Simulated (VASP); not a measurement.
VASP runs on As (space group R-3m) share one base input (PBE GGA, plane waves, VASP's PBE PAW potentials (set 64)) and change the settings named in each case.

**KPOINTS**
```
Automatic mesh
0
Gamma
9 9 9
0 0 0
```

### INCAR
```
! general
SYSTEM =As
PREC   =Accurate
ENCUT  =300   ! plane-wave cut-off (eV)
LREAL  =.FALSE.
LASPH  =.TRUE.   ! aspherical one-centre terms

! electronic loop
EDIFF  =1E-6   ! SCF stop (eV)
NELM   =100   ! most electronic steps
ALGO   =Normal
LMAXMIX=4

! smearing
ISMEAR =-1   ! Fermi-Dirac
SIGMA  =0.1   ! width (eV)

! functional
GGA    =PE   ! PBE

! ions
ISIF   =2   ! forces and stress, cell fixed

! output
LWAVE  =.FALSE.
LCHARG =.FALSE.
```

**POSCAR**
```
As
1.0
  1.8503750000   1.0683150000   3.6509950000
 -1.8503750000   1.0683150000   3.6509950000
  0.0000000000  -2.1366290000   3.6509950000
As
2
Direct
  0.2244300000   0.2244300000   0.2244300000
  0.7755700000   0.7755700000   0.7755700000
```

POTCAR, in this order: As (PBE.64 set). Program: vasp_std.

```csv
change,E(σ→0) (eV/atom),pressure (GPa),largest force (eV/Å),−TS (eV)
base run,-4.6464,5.58,0.649,-0.0077
GGA = PS,-5.0850,2.25,0.590,-0.0083
"GGA_COMPAT = .FALSE., LNONCOLLINEAR = .TRUE., LSORBIT = .TRUE., MAGMOM = 0.0 0.0 0.0 0.0 0.0 0.0, program vasp_ncl",-4.6590,5.60,0.649,-0.0077
KPOINTS 4×4×4 Γ-centred mesh,-4.6710,5.53,0.361,-0.0144
```
 Energies of different potentials or functionals have different zeros.

Left out are runs that ran out of time, are held back, or changed the cell or the kind of run, fixed moments of cells without a moment, rows past the twelfth, gaps on odd meshes, pressures of charged cells and columns that move by less than the noise.

The structure comes from a computed database's As entry; how it stands against other phases isn't given here. The cell was not relaxed at this level, forces remain on its atoms, its lattice was scaled by up to 2.5 %.
